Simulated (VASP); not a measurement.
**A VASP study of Pb2SO (PBE): structure first, properties next**

Wanted: the relaxed cell of Pb2SO and its properties. The steps: full relaxation (PBE), second relaxation, density, ELF and potential (PBE), bands along the symmetry lines (PBE), density of states (PBE), core levels (PBE) and band structure (PBE), changed input. The cell is invented: it takes the structure of a Materials Project entry for PbS (space group 187 there), with some of its atoms replaced by other elements, volume scaled by an estimate. It may not be a known or stable phase. Left out of this account: 1 further run (elastic: elastic constants of a metal on too coarse a mesh).

Calculated with VASP 6.6.1; PBE; plane waves and PAW (Pb_d, S, O); invented cell.

### Step 1. The starting structure

Before any relaxation, the start is as follows. Symmetry: P-6m2, No. 187, hexagonal system. The conventional cell has a = 3.863 Å, b = 3.863 Å, c = 7.157 Å, α = 90.00°, β = 90.00°, γ = 120.00°. Nearest to Pb lie 3 S at 2.86 Å and 3 O at 2.86 Å. Nearest to S lie 6 Pb at 2.86 Å. O has 6 Pb at 2.86 Å nearest. It derives from PbS. it takes the structure of a Materials Project entry for PbS (space group 187 there), with some of its atoms replaced by other elements, volume scaled by an estimate. Farther neighbours and most contacts between anions are not listed.

### Step 2. Full relaxation (PBE)

The start need not lie at this functional's minimum. ISIF = 3 frees volume, shape and positions, and EDIFFG sets the threshold on forces and stress at which the search stops. PBE, the usual starting point, adds the gradient of the density.

The input, INCAR:

```
SYSTEM = Pb2SO
PREC = Accurate
ENCUT = 520
EDIFF = 1E-06
NELM = 100
ISMEAR = -1
SIGMA = 0.05
LREAL = .FALSE.
ALGO = Normal
GGA = PE
LORBIT = 11
LWAVE = .FALSE.
LCHARG = .FALSE.
KPAR = 2
IBRION = 2
NSW = 60
ISIF = 3
EDIFFG = -0.01
```

The input, POSCAR:

```
Pb2SO
1.0
    3.8632670000      0.0000000000      0.0000000000
   -1.9316340000      3.3456880000      0.0000000000
    0.0000000000      0.0000000000      7.1568630000
Pb S O
2 1 1
Direct
    0.0000000000      0.0000000000      0.2500000000
    0.0000000000      0.0000000000      0.7500000000
    0.6666666700      0.3333333300      0.0000000000
    0.6666666700      0.3333333300      0.5000000000
```

The input, KPOINTS:

```
Automatic mesh
0
Gamma
6 6 3
0 0 0
```

Potentials, in the order of the species: Pb_d, S and O (PBE family, release 64).

On the command line:

```
> mpirun -np 2 vasp_std
```

What it wrote:

```text
[banner, memory and clock lines left out]
running    2 mpi-ranks, on    1 nodes
 distrk:  each k-point on    1 cores,    2 groups
 distr:  one band on    1 cores,    1 groups

 POSCAR found type information on POSCAR PbS O
 POSCAR found :  3 types and       4 ions
 LDA part: xc-table for (Slater+PW92), standard interpolation
 POSCAR, INCAR and KPOINTS ok, starting setup
 FFT: planning ... GRIDC
 FFT: planning ... GRID_SOFT
 FFT: planning ... GRID
 WAVECAR not read
 entering main loop
       N       E                     dE             d eps       ncg     rms          rms(c)
DAV:   1     0.436117122663E+03    0.43612E+03   -0.20081E+04   672   0.190E+03
DAV:   2     0.329675851655E+02   -0.40315E+03   -0.39732E+03   704   0.473E+02
DAV:   3    -0.195196544307E+02   -0.52487E+02   -0.50472E+02   920   0.181E+02
DAV:   4    -0.214876359711E+02   -0.19680E+01   -0.19666E+01   736   0.402E+01
DAV:   5    -0.215779457122E+02   -0.90310E-01   -0.90296E-01   992   0.799E+00    0.110E+01
DAV:   6    -0.191149563352E+02    0.24630E+01   -0.31400E+01   920   0.313E+01    0.108E+01
DAV:   7    -0.181272261482E+02    0.98773E+00   -0.16796E+01   832   0.126E+01    0.349E+00
DAV:   8    -0.180331060123E+02    0.94120E-01   -0.11418E+00   808   0.689E+00    0.206E+00
DAV:   9    -0.180342187209E+02   -0.11127E-02   -0.17773E-01   976   0.258E+00    0.726E-01
DAV:  10    -0.180288847958E+02    0.53339E-02   -0.67732E-02   904   0.133E+00    0.154E-01
DAV:  11    -0.180292753629E+02   -0.39057E-03   -0.35412E-03   776   0.349E-01    0.483E-02
DAV:  12    -0.180293142218E+02   -0.38859E-04   -0.77209E-04   968   0.190E-01    0.402E-02
DAV:  13    -0.180292871997E+02    0.27022E-04   -0.37325E-04  1048   0.924E-02    0.144E-02
DAV:  14    -0.180292967097E+02   -0.95100E-05   -0.28736E-05   712   0.335E-02    0.113E-02
DAV:  15    -0.180292959030E+02    0.80663E-06   -0.99994E-06   720   0.204E-02
   1 F= -.18029296E+02 E0= -.18028387E+02  d E =-.180293E+02
 curvature:   0.00 expect dE= 0.000E+00 dE for cont linesearch  0.000E+00
 trial: gam= 0.00000 g(F)=  0.472E+00 g(S)=  0.229E-03 ort = 0.000E+00 (trialstep = 0.100E+01)
 search vector abs. value=  0.472E+00
 bond charge predicted
       N       E                     dE             d eps       ncg     rms          rms(c)
DAV:   1    -0.181981279384E+02   -0.16883E+00   -0.17960E+02  1016   0.882E+01    0.915E-01
DAV:   2    -0.183721803364E+02   -0.17405E+00   -0.22970E+00   816   0.125E+01    0.108E+00
DAV:   3    -0.183706159279E+02    0.15644E-02   -0.17291E-01   960   0.378E+00    0.639E-01
DAV:   4    -0.183694301955E+02    0.11857E-02   -0.11454E-02   920   0.785E-01    0.498E-01
DAV:   5    -0.183686491225E+02    0.78107E-03   -0.86986E-03   968   0.712E-01    0.164E-01
DAV:   6    -0.183683964240E+02    0.25270E-03   -0.36242E-03   976   0.358E-01    0.612E-02
DAV:   7    -0.183684010026E+02   -0.45787E-05   -0.25024E-04   928   0.116E-01    0.554E-02
DAV:   8    -0.183683793427E+02    0.21660E-04   -0.10476E-04   832   0.536E-02    0.220E-02
DAV:   9    -0.183683850871E+02   -0.57444E-05   -0.43377E-05   832   0.372E-02    0.111E-02
DAV:  10    -0.183683839688E+02    0.11183E-05   -0.46189E-06   528   0.143E-02    0.486E-03
DAV:  11    -0.183683839450E+02    0.23812E-07   -0.11049E-06   368   0.777E-03
   2 F= -.18368384E+02 E0= -.18367128E+02  d E =-.339088E+00
[...]
3 F= -.18443802E+02 E0= -.18442710E+02  d E =-.414506E+00
[...]
4 F= -.18443996E+02 E0= -.18442882E+02  d E =-.414700E+00
[...]
5 F= -.18456664E+02 E0= -.18455574E+02  d E =-.126679E-01
[...]
6 F= -.18458780E+02 E0= -.18457676E+02  d E =-.147839E-01
[...]
7 F= -.18461168E+02 E0= -.18460069E+02  d E =-.238854E-02
 trial-energy change:   -0.002389  1 .order   -0.002438   -0.003961   -0.000915
 step:   1.4569(harm=  1.4082)  dis= 0.00478  next Energy=   -18.461324 (dE=-0.254E-02)
 bond charge predicted
       N       E                     dE             d eps       ncg     rms          rms(c)
DAV:   1    -0.184624891550E+02   -0.13215E-02   -0.94328E-02   712   0.255E+00    0.189E-01
DAV:   2    -0.184617925877E+02    0.69657E-03   -0.39971E-03  1016   0.644E-01    0.116E-01
DAV:   3    -0.184614508173E+02    0.34177E-03   -0.13518E-03  1088   0.375E-01    0.695E-02
DAV:   4    -0.184613162460E+02    0.13457E-03   -0.57006E-04  1032   0.210E-01    0.128E-02
DAV:   5    -0.184613212407E+02   -0.49947E-05   -0.72365E-05   816   0.862E-02    0.817E-03
DAV:   6    -0.184613211714E+02    0.69264E-07   -0.43923E-06   632   0.191E-02
   8 F= -.18461321E+02 E0= -.18460234E+02  d E =-.254124E-02
 curvature:  -0.72 expect dE=-0.362E-05 dE for cont linesearch -0.439E-07
 trial: gam= 0.00755 g(F)=  0.249E-05 g(S)=  0.254E-05 ort =-0.153E-04 (trialstep = 0.116E+01)
 search vector abs. value=  0.502E-05
 reached required accuracy - stopping structural energy minimisation
```

The job ended after 45 s (2 MPI ranks of Intel Xeon 6975P-C (Granite Rapids), shared host; peak memory 0.44 GiB; 88 s of CPU time).

Lines that name or quote the potential files are left out of all logs, and their timing lines are given in words.

Parts of OUTCAR (step 2):

```text
ion  position               nearest neighbor table
   1  0.000  0.000  0.250-   3 2.86   4 2.86   3 2.86   4 2.86   3 2.86   4 2.86   2 3.58   2 3.58

  LATTYP: Found a hexagonal cell.
 ALAT       =     3.8632670000
 C/A-ratio  =     1.8525416442

 Subroutine GETGRP returns: Found 12 space group operations
 (whereof 12 operations were pure point group operations)

The static configuration has the point symmetry D_3h.

 Found     14 irreducible k-points:

   k-points           NKPTS =     14   k-points in BZ     NKDIM =     14   number of bands    NBANDS=     24

   dimension x,y,z NGX =    30 NGY =   30 NGZ =   54
   dimension x,y,z NGXF=    60 NGYF=   60 NGZF=  108

   ENCUT  =  520.0 eV  38.22 Ry    6.18 a.u.   7.18  7.18 13.31*2*pi/ulx,y,z

   NELECT =      40.0000    total number of electrons

 k-points in reciprocal lattice and weights: Automatic mesh
   0.00000000  0.00000000  0.00000000       0.009
   0.16666667 -0.00000000  0.00000000       0.056
   0.33333333 -0.00000000  0.00000000       0.056
   0.50000000 -0.00000000  0.00000000       0.028
   0.16666667  0.16666667  0.00000000       0.056
   0.33333333  0.16666667  0.00000000       0.111
   0.33333333  0.33333333  0.00000000       0.019
   0.00000000  0.00000000  0.33333333       0.019
   0.16666667 -0.00000000  0.33333333       0.111
[...]
0.33333333  0.16666667  0.33333333       0.222
   0.33333333  0.33333333  0.33333333       0.037

 average (electrostatic) potential at core
       1 -91.4305       2 -91.4305       3 -85.1457       4 -68.6551

 E-fermi :   5.8414

 k-point     1 :       0.0000    0.0000    0.0000
  band No.  band energies     occupation
    ...
     15       3.5408      2.00000
     16       3.9009      2.00000
     17       3.9009      2.00000
     18       4.8756      2.00000
     19       4.8756      2.00000
     20       6.0419      0.03559
     21       6.6935      0.00000
     22      10.5213      0.00000
     23      10.5213      0.00000
     24      11.4564      0.00000

 k-point     2 :       0.1667   -0.0000    0.0000
  band No.  band energies     occupation
    ...
     16       3.7132      2.00000
     17       3.7270      2.00000
     18       4.0308      2.00000
     19       4.6968      2.00000
     20       5.2576      1.99998
     21       7.8560      0.00000
     22       9.0742      0.00000
     23      10.1176      0.00000
     24      10.6580      0.00000

 k-point     3 :       0.3333   -0.0000    0.0000
  band No.  band energies     occupation
    ...
     16       3.2215      2.00000
     17       3.3177      2.00000
     18       3.9927      2.00000
     19       4.1575      2.00000
     20       4.4574      2.00000
     21       7.5848      0.00000
     22       8.8960      0.00000
     23       9.0019      0.00000
     24       9.5733      0.00000

  Total       -0.0027081     -0.0027081     -0.0139911      0.0000000     -0.0000000      0.0000000
  in kB       -0.0486068     -0.0486068     -0.2511237      0.0000000     -0.0000000      0.0000000
  external PRESSURE =      -0.1161124 kB  Pullay stress =       0.0000000 kB

  energy-cutoff  :      520.00
  volume of cell :       89.26
      direct lattice vectors                 reciprocal lattice vectors
     3.800544997  0.000000009  0.000000000     0.263120158  0.151912505  0.000000000
    -1.900272982  3.291369117 -0.000000000    -0.000000001  0.303824932  0.000000000
    -0.000000000 -0.000000000  7.135937874    -0.000000000 -0.000000000  0.140135749

 POSITION                                       TOTAL-FORCE (eV/Angst)
 -----------------------------------------------------------------------------------
     -1.90027      3.29137      1.96940         0.000000      0.000000     -0.005081
     -0.00000     -0.00000      5.16654        -0.000000     -0.000000      0.005081
      1.90027      1.09712      0.00000        -0.000000      0.000000      0.000000
      1.90027      1.09712      3.56797         0.000000      0.000000      0.000000
 -----------------------------------------------------------------------------------
    total drift:                               -0.000025      0.000029      0.000000

  FREE ENERGIE OF THE ION-ELECTRON SYSTEM (eV)
  ---------------------------------------------------
  free  energy   TOTEN  =       -18.4613211714 eV

  energy  without entropy=      -18.4591477099  energy(sigma->0) =      -18.46023444

 reached required accuracy - stopping structural energy minimisation

 total charge
# of ion       s       p       d       tot
------------------------------------------
    1        1.480   0.493   9.846  11.818
    2        1.480   0.493   9.846  11.818
    3        1.356   2.338   0.000   3.694
    4        1.586   3.254   0.000   4.841
--------------------------------------------------
tot          5.902   6.579  19.691  32.172

[... 3 further parts left out ...]
```

CONTCAR:

```
Pb2SO
   1.00000000000000
     3.8005449972829708    0.0000000092851948    0.0000000000000000
    -1.9002729824825284    3.2913691168263419   -0.0000000000000000
    -0.0000000000000000   -0.0000000000000000    7.1359378744961415
  Pb              S               O
     2     1     1
Direct
     0.0000000000000000    1.0000000000000000    0.2759835235532164
     0.0000000000000000    0.0000000000000000    0.7240164764467835
     0.6666666699999979    0.3333333300000021    0.0000000000000000
     0.6666666699999979    0.3333333300000021    0.5000000000000000
```

The k-mesh is coarse for a metal. The run keeps the 12 symmetry operations of its start, so it cannot find a distortion of lower symmetry.

Relaxation path:

```
step  energy less that of the first step (eV)  largest force (eV/Å)  pressure (GPa)  volume (Å³)
   1                                   0.0000                2.2118           -0.11        92.50
   2                                  -0.3391                0.9520           -1.38        92.29
   3                                  -0.4145                0.0586           -1.64        92.12
   4                                  -0.4147                0.0047           -1.68        92.13
   5                                  -0.4274                0.1090            0.74        88.47
   6                                  -0.4295                0.0780            0.04        89.46
   7                                  -0.4319                0.0235            0.00        89.31
   8                                  -0.4320                0.0051           -0.01        89.26
```

```
conventional cell, symmetrised  before  after  change
                         a (Å)   3.863  3.801  -1.6 %
                         b (Å)   3.863  3.801  -1.6 %
                         c (Å)   7.157  7.136  -0.3 %
              volume (Å³/atom)   23.13  22.32  -3.5 %
```

The atoms that moved most (Å, as changes of fractional coordinates times the final cell):

```csv
atom,dx,dy,dz,length
Pb2,0.000,0.000,-0.185,0.185
Pb1,0.000,0.000,0.185,0.185
```

Final coordinates:

```xyz
4
Lattice="3.8005 0.0000 0.0000 -1.9003 3.2914 0.0000 0.0000 0.0000 7.1359" Properties=species:S:1:pos:R:3 pbc="T T T"
Pb    0.0000    0.0000    1.9694
Pb    0.0000    0.0000    5.1665
S     1.9003    1.0971    0.0000
O     1.9003    1.0971    3.5680
```

Numbers from this step:

| Quantity | Value |
| --- | --- |
| electrons | 40 |
| bands | 24 |
| irreducible k-points | 14 |
| symmetry operations | 12 |
| free energy (TOTEN) | -18.46 eV |
| energy at zero smearing | -18.46 eV |
| Fermi energy | 5.841 eV |
| pressure | -0.01161 GPa |
| metallic | yes |
| SCF cycles over all ionic steps | 74 |

It ends with a largest force of 0.005 eV/Å and a pressure of -0.01 GPa.

### Step 3. Second relaxation

The basis stayed that of the start cell while the cell moved. A rerun from the cell reached resets it; the error of the finite cutoff stays.

INCAR is that of step 2.

The input, POSCAR:

```
Pb2SO
1.0
    3.8005449973      0.0000000093      0.0000000000
   -1.9002729825      3.2913691168      0.0000000000
    0.0000000000      0.0000000000      7.1359378745
Pb S O
2 1 1
Direct
    0.0000000000      0.0000000000      0.2759835236
    0.0000000000      0.0000000000      0.7240164764
    0.6666666700      0.3333333300      0.0000000000
    0.6666666700      0.3333333300      0.5000000000
```

KPOINTS is that of step 2.

On the command line:

```
> mpirun -np 2 vasp_std
```

What it wrote:

```text
[... set-up lines as in an earlier step ...]
 entering main loop
       N       E                     dE             d eps       ncg     rms          rms(c)
DAV:   1     0.440098786645E+03    0.44010E+03   -0.20250E+04   672   0.190E+03
DAV:   2     0.349420032926E+02   -0.40516E+03   -0.39975E+03   696   0.479E+02
DAV:   3    -0.197557279797E+02   -0.54698E+02   -0.53482E+02   960   0.186E+02
DAV:   4    -0.215767096638E+02   -0.18210E+01   -0.18195E+01   744   0.378E+01
DAV:   5    -0.216390725713E+02   -0.62363E-01   -0.62353E-01   984   0.671E+00    0.103E+01
DAV:   6    -0.191310241934E+02    0.25080E+01   -0.24842E+01   976   0.312E+01    0.823E+00
DAV:   7    -0.184957631234E+02    0.63526E+00   -0.92387E+00   912   0.131E+01    0.312E+00
DAV:   8    -0.184628321149E+02    0.32931E-01   -0.59269E-01   792   0.493E+00    0.177E+00
DAV:   9    -0.184620656556E+02    0.76646E-03   -0.11434E-01  1080   0.232E+00    0.530E-01
DAV:  10    -0.184587482607E+02    0.33174E-02   -0.33701E-02  1040   0.120E+00    0.135E-01
DAV:  11    -0.184591978491E+02   -0.44959E-03   -0.19410E-03   752   0.268E-01    0.473E-02
DAV:  12    -0.184593244058E+02   -0.12656E-03   -0.26966E-04   896   0.155E-01    0.264E-02
DAV:  13    -0.184593197710E+02    0.46348E-05   -0.54025E-05  1056   0.538E-02    0.181E-02
DAV:  14    -0.184593193229E+02    0.44817E-06   -0.14774E-05   904   0.224E-02    0.623E-03
DAV:  15    -0.184593194971E+02   -0.17426E-06   -0.80649E-07   520   0.720E-03
   1 F= -.18459319E+02 E0= -.18458233E+02  d E =-.184593E+02
 curvature:   0.00 expect dE= 0.000E+00 dE for cont linesearch  0.000E+00
 trial: gam= 0.00000 g(F)=  0.240E-05 g(S)=  0.649E-05 ort = 0.000E+00 (trialstep = 0.100E+01)
 search vector abs. value=  0.889E-05
 reached required accuracy - stopping structural energy minimisation
```

Elapsed: 8 s, on 2 MPI ranks; peak memory 0.4 GiB; 15 s of CPU time.

OUTCAR, selected parts (step 3):

```text
  LATTYP: Found a hexagonal cell.
 ALAT       =     3.8005449973
 C/A-ratio  =     1.8776091007

The static configuration has the point symmetry D_3h.

 Found     14 irreducible k-points:

   dimension x,y,z NGX =    28 NGY =   28 NGZ =   54
   dimension x,y,z NGXF=    56 NGYF=   56 NGZF=  108

   ENCUT  =  520.0 eV  38.22 Ry    6.18 a.u.   7.07  7.07 13.27*2*pi/ulx,y,z

   NELECT =      40.0000    total number of electrons

 E-fermi :   5.8414

 k-point     1 :       0.0000    0.0000    0.0000
  band No.  band energies     occupation
    ...
     15       3.5408      2.00000
     16       3.9010      2.00000
     17       3.9010      2.00000
     18       4.8754      2.00000
     19       4.8754      2.00000
     20       6.0419      0.03562
     21       6.6934      0.00000
     22      10.5213      0.00000
     23      10.5213      0.00000
     24      11.4564      0.00000

 k-point     2 :       0.1667    0.0000    0.0000
  band No.  band energies     occupation
    ...
     16       3.7134      2.00000
     17       3.7270      2.00000
     18       4.0308      2.00000
     19       4.6967      2.00000
     20       5.2575      1.99998
     21       7.8559      0.00000
     22       9.0741      0.00000
     23      10.1176      0.00000
     24      10.6581      0.00000

  Total       -0.0034734     -0.0034734     -0.0226634      0.0000000      0.0000000      0.0000000
  in kB       -0.0623437     -0.0623437     -0.4067825      0.0000000      0.0000000      0.0000000
  external PRESSURE =      -0.1771566 kB  Pullay stress =       0.0000000 kB

  energy-cutoff  :      520.00
  volume of cell :       89.26
      direct lattice vectors                 reciprocal lattice vectors
     3.800544997  0.000000009  0.000000000     0.263120158  0.151912505  0.000000000
    -1.900272982  3.291369117  0.000000000    -0.000000001  0.303824932  0.000000000
     0.000000000  0.000000000  7.135937874     0.000000000  0.000000000  0.140135749

 POSITION                                       TOTAL-FORCE (eV/Angst)
 -----------------------------------------------------------------------------------
      0.00000      0.00000      1.96940         0.000000      0.000000     -0.004992
      0.00000      0.00000      5.16654         0.000000      0.000000      0.004992
      1.90027      1.09712      0.00000         0.000000      0.000000      0.000000
      1.90027      1.09712      3.56797        -0.000000     -0.000000      0.000000
 -----------------------------------------------------------------------------------
    total drift:                               -0.000025      0.000030      0.000000

  FREE ENERGIE OF THE ION-ELECTRON SYSTEM (eV)
  ---------------------------------------------------
  free  energy   TOTEN  =       -18.4593194971 eV

  energy  without entropy=      -18.4571462882  energy(sigma->0) =      -18.45823289

 total charge
# of ion       s       p       d       tot
------------------------------------------
    1        1.480   0.493   9.846  11.818
    2        1.480   0.493   9.846  11.818
    3        1.356   2.338   0.000   3.695
    4        1.587   3.254   0.000   4.841
--------------------------------------------------
tot          5.903   6.579  19.691  32.172

[... 3 parts as in an earlier step ...]

[... 7 further parts left out ...]
```

CONTCAR:

```
Pb2SO
   1.00000000000000
     3.8005449972999998    0.0000000093000000    0.0000000000000000
    -1.9002729825000000    3.2913691167999999    0.0000000000000000
     0.0000000000000000    0.0000000000000000    7.1359378744999997
  Pb              S               O
     2     1     1
Direct
     0.0000000000000000    0.0000000000000000    0.2759835235999972
     0.0000000000000000    0.0000000000000000    0.7240164764000028
     0.6666666699999979    0.3333333300000021    0.0000000000000000
     0.6666666699999979    0.3333333300000021    0.5000000000000000
```

Little changed from the start: no atom moved by 0.005 Å and no cell edge by 0.1 %.

This step gave:

| Quantity | Value |
| --- | --- |
| pressure | -0.01772 GPa |
| SCF cycles over all ionic steps | 15 |

It ends with a largest force of 0.005 eV/Å and a pressure of -0.02 GPa. The volume moved by under 0.01 %: the run met its threshold at the first step.

[end of part 1 of 3]

[Lines on the potential files, build, host, timing and source positions are cut from VASP's logs without a mark.]

[Logs are printed without paths, hosts, clocks, repeated set-up lines and the standing remarks that a program may print on its own settings, such as how far it seeks lower states.]

[Hosts, paths, dates, database ids (printed as entryN), source tags and the programs' standing remarks are cut or masked in the printed files.]

[A measured line is paired with the nearest computed mode of its activity, which favours agreement.]

[In band tables of VASP the shares of atoms and orbitals are scaled to a sum of 1 inside the atoms' spheres.]
